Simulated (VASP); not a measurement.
All values below come from PBEsol GGA, VASP's PBE PAW potentials (set 64) (plane waves; VASP).

VASP ran on this input.

File POSCAR:
```
Sn
1
   -1.5907500000     1.5907500000     2.9156500000
    1.5907500000    -1.5907500000     2.9156500000
    1.5907500000     1.5907500000    -2.9156500000
Sn
1
Direct
  0.0000000000   0.0000000000   0.0000000000
```

### INCAR
```
ALGO  =  Normal
EDIFF  =  1E-6
ENCUT  =  300
GGA  =  PS
ISIF  =  2
ISMEAR  =  0
LASPH  =  T
LCHARG  =  F
LMAXMIX  =  4
LREAL  =  F
LWAVE  =  F
NELM  =  100
PREC  =  Accurate
SIGMA  =  0.2
SYSTEM  =  Sn
```

KPOINTS:
```
Regular mesh
0
Gamma
 12 12 12
0 0 0
```

POTCAR, in this order: Sn_d (PBE.64 set). Program: vasp_std.

Output of the run:

### OSZICAR
```
       N       E                     dE             d eps       ncg     rms          rms(c)
DAV:   1     0.595407918633E+02    0.59541E+02   -0.57894E+03  3683   0.133E+03
DAV:   2    -0.831994837859E+00   -0.60373E+02   -0.59185E+02  3697   0.269E+02
DAV:   3    -0.412094830102E+01   -0.32890E+01   -0.32688E+01  4126   0.637E+01
DAV:   4    -0.418413184722E+01   -0.63184E-01   -0.63163E-01  4029   0.931E+00
DAV:   5    -0.418654118575E+01   -0.24093E-02   -0.24093E-02  4302   0.167E+00    0.125E+00
DAV:   6    -0.417204975621E+01    0.14491E-01   -0.15718E-02  4213   0.230E+00    0.680E-01
DAV:   7    -0.416715907738E+01    0.48907E-02   -0.11025E-02  4194   0.179E+00    0.930E-02
DAV:   8    -0.416695397285E+01    0.20510E-03   -0.94861E-04  4123   0.558E-01    0.131E-02
DAV:   9    -0.416695376105E+01    0.21179E-06   -0.26234E-05  4213   0.779E-02    0.751E-03
DAV:  10    -0.416695394717E+01   -0.18611E-06   -0.34089E-06  3776   0.343E-02
   1 F= -.41669539E+01 E0= -.41613365E+01  d E =-.112348E-01
```

OUTCAR:
```
------------------------ aborting loop because EDIFF is reached ----------------------------------------
  FORCE on cell =-STRESS in cart. coord.  units (eV):
  Direction    XX          YY          ZZ          XY          YZ          ZX
  --------------------------------------------------------------------------------------
  Total       -0.6386882     -0.6386882     -1.2919903      0.0000000      0.0000000      0.0000000
  in kB      -34.6737047    -34.6737047    -70.1407803      0.0000000      0.0000000      0.0000000
  external PRESSURE =     -46.4960632 kB  Pullay stress =       0.0000000 kB
  volume of cell :       29.51
      direct lattice vectors                 reciprocal lattice vectors
    -1.590750000  1.590750000  2.915650000     0.000000000  0.314317146  0.171488347
     1.590750000 -1.590750000  2.915650000     0.314317146  0.000000000  0.171488347
     1.590750000  1.590750000 -2.915650000     0.314317146  0.314317146  0.000000000
 POSITION                                       TOTAL-FORCE (eV/Angst)
 -----------------------------------------------------------------------------------
      0.00000      0.00000      0.00000         0.000000     -0.000000     -0.000000
 -----------------------------------------------------------------------------------
    total drift:                               -0.000000      0.000000      0.000000
  FREE ENERGIE OF THE ION-ELECTRON SYSTEM (eV)
  ---------------------------------------------------
  free  energy   TOTEN  =        -4.1669539472 eV

  energy  without entropy=       -4.1557191303  energy(sigma->0) =       -4.16133654
```
(Selected blocks of OUTCAR.)

At this cut-off the stress carries a Pulay error, which pulls relaxed volumes low.

The structure follows an Sn entry (I4/mmm) of the Crystallography Open Database, but it is no known phase of tin: its axis lengths are those of white tin with a and c interchanged, on a body-centred cell with one atom. Treat it as a hypothetical cell; its energy and stress aren't those of white tin. The cell was not relaxed at this level.
